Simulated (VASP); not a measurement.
Output of a VASP run:

### OSZICAR
```
...
DAV:  15    -0.333169435031E+02   -0.25862E-06   -0.57141E-07   946   0.622E-03
   1 F= -.33316944E+02 E0= -.33316944E+02  d E =-.333169E+02
       N       E                     dE             d eps       ncg     rms          rms(c)
DAV:   1    -0.333314855040E+02   -0.14542E-01   -0.23254E-01  1784   0.582E+00    0.742E-01
DAV:   2    -0.333206055704E+02    0.10880E-01   -0.31428E-02  1771   0.248E+00    0.360E-01
DAV:   3    -0.333179072268E+02    0.26983E-02   -0.51926E-03  1815   0.711E-01    0.122E-01
DAV:   4    -0.333175469954E+02    0.36023E-03   -0.11132E-03  1727   0.187E-01    0.115E-01
DAV:   5    -0.333174845317E+02    0.62464E-04   -0.65958E-05  1745   0.937E-02    0.587E-02
DAV:   6    -0.333174664393E+02    0.18092E-04   -0.10072E-04  1729   0.966E-02    0.529E-03
DAV:   7    -0.333174671288E+02   -0.68950E-06   -0.56583E-06  1362   0.142E-02
   2 F= -.33317467E+02 E0= -.33317467E+02  d E =-.523626E-03
       N       E                     dE             d eps       ncg     rms          rms(c)
DAV:   1    -0.333182310649E+02   -0.76463E-03   -0.11976E-02  1779   0.133E+00    0.168E-01
DAV:   2    -0.333176821660E+02    0.54890E-03   -0.16053E-03  1771   0.549E-01    0.796E-02
DAV:   3    -0.333175363269E+02    0.14584E-03   -0.26692E-04  1772   0.169E-01    0.273E-02
DAV:   4    -0.333175156447E+02    0.20682E-04   -0.63415E-05  1623   0.469E-02    0.273E-02
DAV:   5    -0.333175144632E+02    0.11815E-05   -0.42640E-06  1149   0.260E-02    0.167E-02
DAV:   6    -0.333175111517E+02    0.33115E-05   -0.42999E-06  1156   0.206E-02    0.978E-03
DAV:   7    -0.333175108044E+02    0.34726E-06   -0.67077E-07   819   0.633E-03
   3 F= -.33317511E+02 E0= -.33317511E+02  d E =-.567301E-03
       N       E                     dE             d eps       ncg     rms          rms(c)
DAV:   1    -0.333175417323E+02   -0.30581E-04   -0.53371E-04  1774   0.281E-01    0.374E-02
DAV:   2    -0.333175154023E+02    0.26330E-04   -0.74049E-05  1771   0.120E-01    0.163E-02
DAV:   3    -0.333175093857E+02    0.60166E-05   -0.12077E-05  1739   0.363E-02    0.563E-03
DAV:   4    -0.333175091920E+02    0.19370E-06   -0.26232E-06   933   0.993E-03
   4 F= -.33317509E+02 E0= -.33317509E+02  d E =-.565689E-03
       N       E                     dE             d eps       ncg     rms          rms(c)
DAV:   1    -0.333175226310E+02   -0.13245E-04   -0.20826E-04  1779   0.177E-01    0.212E-02
DAV:   2    -0.333175139179E+02    0.87131E-05   -0.28781E-05  1747   0.732E-02    0.116E-02
DAV:   3    -0.333175115866E+02    0.23313E-05   -0.35639E-06   976   0.211E-02    0.502E-03
DAV:   4    -0.333175110287E+02    0.55789E-06   -0.24839E-06  1070   0.882E-03
   5 F= -.33317511E+02 E0= -.33317511E+02  d E =-.567526E-03
       N       E                     dE             d eps       ncg     rms          rms(c)
DAV:   1    -0.333178408793E+02   -0.32929E-03   -0.31794E-02  1569   0.942E-01    0.105E-01
DAV:   2    -0.333177160094E+02    0.12487E-03   -0.12748E-03  1883   0.327E-01    0.635E-02
DAV:   3    -0.333176631736E+02    0.52836E-04   -0.14424E-04  1746   0.747E-02    0.337E-02
DAV:   4    -0.333176379905E+02    0.25183E-04   -0.47534E-05  1610   0.464E-02    0.737E-03
DAV:   5    -0.333176396677E+02   -0.16771E-05   -0.15069E-05  1421   0.258E-02    0.350E-03
DAV:   6    -0.333176397101E+02   -0.42455E-07   -0.43645E-07   814   0.480E-03
   6 F= -.33317640E+02 E0= -.33317640E+02  d E =-.128681E-03
```

### OUTCAR
```
------------------------ aborting loop because EDIFF is reached ----------------------------------------
  FORCE on cell =-STRESS in cart. coord.  units (eV):
  Direction    XX          YY          ZZ          XY          YZ          ZX
  --------------------------------------------------------------------------------------
  Total        0.0015452      0.0015452      0.0769697      0.0000000      0.0000000     -0.0000000
  in kB        0.0129281      0.0129281      0.6439818      0.0000000      0.0000000     -0.0000000
  external PRESSURE =       0.2232793 kB  Pullay stress =       0.0000000 kB
  volume of cell :      191.49
      direct lattice vectors                 reciprocal lattice vectors
     3.626919465 -0.000000000  0.000000000     0.275716075  0.159184757  0.000000000
    -1.813459732  3.141004266 -0.000000000     0.000000000  0.318369513  0.000000000
     0.000000000 -0.000000000 16.809331354     0.000000000  0.000000000  0.059490766
  FREE ENERGIE OF THE ION-ELECTRON SYSTEM (eV)
  ---------------------------------------------------
  free  energy   TOTEN  =       -33.3176397101 eV

  energy  without entropy=      -33.3176397101  energy(sigma->0) =      -33.31763971

 reached required accuracy - stopping structural energy minimisation
```
(Selected blocks of OUTCAR.)

POSCAR:
```
GaS
1
    3.6339460581    -0.0000000000     0.0000000000
   -1.8169730290     3.1470894741    -0.0000000000
    0.0000000000     0.0000000000    16.8126936819
Ga S
4 4
Direct
  0.3333330000   0.6666670000   0.1764371547
  0.6666670000   0.3333330000   0.6764371547
  0.6666670000   0.3333330000   0.8235628453
  0.3333330000   0.6666670000   0.3235628453
  0.3333330000   0.6666670000   0.6121093825
  0.6666670000   0.3333330000   0.1121093825
  0.6666670000   0.3333330000   0.3878906175
  0.3333330000   0.6666670000   0.8878906175
```

Write an INCAR and KPOINTS that could have produced this output.

This is not unique; one that fits is the input of the run itself, PBE GGA, plane waves, VASP's PBE PAW potentials (set 64).

INCAR:
```
SYSTEM=GaS
LCHARG=.False.
ENCUT=400
GGA=PE   # PBE
LASPH=.True.
PREC=Accurate
NELM=100
EDIFFG=-0.02   # ionic stop
LMAXMIX=4   # l cut-off of mixed one-centre charges
ALGO=Normal   # blocked Davidson
SIGMA=0.05   # width (eV)
LWAVE=.False.
ISIF=3   # ions, shape and volume
NSW=60   # most ionic steps
EDIFF=1E-6
LREAL=.False.   # projection in real space or not
ISMEAR=0
IBRION=2   # conjugate gradients
```

**KPOINTS**
```
K-points
0
G
 6 6 2
```

POTCAR, in this order: Ga_d S (PBE.64 set). Program: vasp_std.

Without a dispersion term in the relaxation, distances and binding between the weakly bound layers, chains or molecules are unreliable, and so is what depends on them.

The structure was generated: GaS was put into the beta-GaS type (P6_3/mmc), which need not be its known phase. This run relaxes it. Symmetry was kept, so distortions that lower it aren't found. The start is the result of an earlier pass.
